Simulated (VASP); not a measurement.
Method: PBE GGA, VASP's PBE PAW potentials (set 64) (plane waves; VASP 6.6.1).

VASP input:

**POSCAR**
```
SnS2
3.699790
  0.5000000177  -0.8660255120   0.0000000000
  0.5000000177   0.8660255120   0.0000000000
  0.0000000000   0.0000000000   1.8390622381
Sn S
1 2
direct
  0.0000000000   0.0000000000   0.0000000000
  0.3333330000   0.6666670000   0.2173677671
  0.6549632912   0.3450367088   0.7826322329
```

**INCAR**
```
ALGO = Normal
EDIFF = 1E-7
ENCUT = 480
GGA = PE
ISIF = 2
ISMEAR = 0
LASPH = .TRUE.
LCHARG = .FALSE.
LMAXMIX = 4
LREAL = .FALSE.
LWAVE = .FALSE.
NELM = 100
PREC = Accurate
SIGMA = 0.05
SYSTEM = SnS2
```

### KPOINTS
```
Automatic
0
G
8 8 4
```

POTCAR, in this order: Sn_d S (PBE.64 set). Program: vasp_std.

What VASP printed:

OSZICAR:
```
       N       E                     dE             d eps       ncg     rms          rms(c)
DAV:   1     0.197275081205E+03    0.19728E+03   -0.12101E+04  2657   0.162E+03
DAV:   2     0.844131571235E+01   -0.18883E+03   -0.18540E+03  2954   0.382E+02
DAV:   3    -0.130588204952E+02   -0.21500E+02   -0.20934E+02  3442   0.124E+02
DAV:   4    -0.137143644432E+02   -0.65554E+00   -0.65505E+00  3492   0.233E+01
DAV:   5    -0.137325424319E+02   -0.18178E-01   -0.18177E-01  4168   0.372E+00    0.815E+00
DAV:   6    -0.132361865398E+02    0.49636E+00   -0.12463E+00  3953   0.125E+01    0.599E+00
DAV:   7    -0.132135740405E+02    0.22612E-01   -0.29876E-01  3538   0.379E+00    0.192E+00
DAV:   8    -0.132128065748E+02    0.76747E-03   -0.28914E-02  3587   0.181E+00    0.623E-01
DAV:   9    -0.132132778157E+02   -0.47124E-03   -0.25437E-03  3495   0.435E-01    0.145E-01
DAV:  10    -0.132132783402E+02   -0.52450E-06   -0.32656E-04  3975   0.155E-01    0.784E-02
DAV:  11    -0.132133380980E+02   -0.59758E-04   -0.92441E-05  3083   0.641E-02    0.236E-02
DAV:  12    -0.132133373762E+02    0.72177E-06   -0.38409E-06  3971   0.153E-02    0.168E-02
DAV:  13    -0.132133396618E+02   -0.22856E-05   -0.48140E-06  2976   0.164E-02    0.501E-03
DAV:  14    -0.132133396363E+02    0.25498E-07   -0.25833E-07  3858   0.340E-03
   1 F= -.13213340E+02 E0= -.13213340E+02  d E =-.838802E-11
```

### OUTCAR
```
------------------------ aborting loop because EDIFF is reached ----------------------------------------
  FORCE on cell =-STRESS in cart. coord.  units (eV):
  Direction    XX          YY          ZZ          XY          YZ          ZX
  --------------------------------------------------------------------------------------
  Total        0.0268164      0.0223881      0.0330104      0.0000000      0.4273198      0.0000000
  in kB        0.5326627      0.4447032      0.6556965      0.0000000      8.4879971      0.0000000
  external PRESSURE =       0.5443541 kB  Pullay stress =       0.0000000 kB
  volume of cell :       80.66
      direct lattice vectors                 reciprocal lattice vectors
     1.849895065 -3.204112529  0.000000000     0.270285601 -0.156049451  0.000000000
     1.849895065  3.204112529  0.000000000     0.270285601  0.156049451  0.000000000
     0.000000000  0.000000000  6.804144078     0.000000000  0.000000000  0.146969257
 POSITION                                       TOTAL-FORCE (eV/Angst)
 -----------------------------------------------------------------------------------
      0.00000      0.00000      0.00000         0.000000      0.187051      0.030089
      1.84990      1.06804      1.47900         0.000000      0.053712     -0.006311
      1.84990     -0.99304      5.32514         0.000000     -0.240762     -0.023778
 -----------------------------------------------------------------------------------
    total drift:                               -0.000000     -0.000020     -0.000001
  FREE ENERGIE OF THE ION-ELECTRON SYSTEM (eV)
  ---------------------------------------------------
  free  energy   TOTEN  =       -13.2133396363 eV

  energy  without entropy=      -13.2133396363  energy(sigma->0) =      -13.21333964
```
(Selected blocks of OUTCAR.)

Without a dispersion term in the relaxation, distances and binding between the weakly bound layers, chains or molecules are unreliable, and so is what depends on them.

The compound is SnS2 in the 1T layered structure. This cell was strained or had an atom moved on purpose.
